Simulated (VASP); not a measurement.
OSZICAR of a VASP run on YN (space group Fm-3m):

**OSZICAR**
```
       N       E                     dE             d eps       ncg     rms          rms(c)
DAV:   1     0.497647319446E+02    0.49765E+02   -0.83330E+03   840   0.133E+03
DAV:   2    -0.190498393849E+02   -0.68815E+02   -0.63350E+02  1156   0.251E+02
DAV:   3    -0.223878173230E+02   -0.33380E+01   -0.33122E+01  1148   0.474E+01
DAV:   4    -0.225089582865E+02   -0.12114E+00   -0.12110E+00  1060   0.662E+00
DAV:   5    -0.225099304773E+02   -0.97219E-03   -0.97207E-03  1096   0.625E-01    0.337E+01
DAV:   6    -0.193352792214E+02    0.31747E+01   -0.16058E+01   992   0.294E+01    0.338E+01
DAV:   7    -0.191617216135E+02    0.17356E+00   -0.12136E+00  1040   0.841E+00    0.244E+01
DAV:   8    -0.191392327930E+02    0.22489E-01   -0.25375E-01  1076   0.469E+00    0.752E+00
DAV:   9    -0.191297151937E+02    0.95176E-02   -0.37385E-02  1036   0.164E+00    0.784E-01
DAV:  10    -0.191297660038E+02   -0.50810E-04   -0.57014E-04  1052   0.248E-01    0.624E-01
DAV:  11    -0.191298618988E+02   -0.95895E-04   -0.62186E-04   956   0.274E-01    0.758E-02
DAV:  12    -0.191298608546E+02    0.10441E-05   -0.47965E-05  1016   0.655E-02    0.844E-02
DAV:  13    -0.191298600664E+02    0.78827E-06   -0.57149E-06  1092   0.197E-02
   1 F= -.19129860E+02 E0= -.19129831E+02  d E =-.191299E+02
```

**Question.** Which electronic solver shows in the log?

**Answer.** It is blocked Davidson (ALGO = Normal, or the opening steps of other solvers). The INCAR had ALGO = Normal.

**Question.** Can the final energy be trusted as converged?

**Answer.** The run converged. It stopped with EDIFF = 1E-6, NELM = 100, NSW = 60 and EDIFFG = -0.01 after 1 ionic step (PBEsol GGA, plane waves, VASP's PBE PAW potentials (set 64)).

The structure comes from a measured YN entry (Fm-3m) of the Crystallography Open Database, whose conditions weren't checked. It was relaxed first. The start is the result of an earlier pass.
